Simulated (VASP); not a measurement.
```
TlCl
1.0
    3.88449     0.00000     0.00000
    0.00000     3.88449     0.00000
    0.00000     0.00000     3.88449
Tl Cl
1 1
Direct
  0.00000   0.00000   0.00000
  0.50000   0.50000   0.50000
```

The numbers are results of optB86b-vdW, VASP's PBE PAW potentials (set 64) (plane waves; VASP), not measurements. Numerical set-up: 520 eV cut-off, 7×7×7 Γ-centred mesh, Gaussian smearing of 0.050 eV, potentials Tl_d Cl.

### Question
Give the stress tensor in GPa (positive for a compressed cell).

### Answer

```
-1.48   0.00   0.00
 0.00  -1.48   0.00
 0.00   0.00  -1.48
```
The pressure is its mean diagonal, -1.48 GPa.

The compound is TlCl in the CsCl type structure. This cell is one point of a volume scan, at 1.06 of the reference volume.
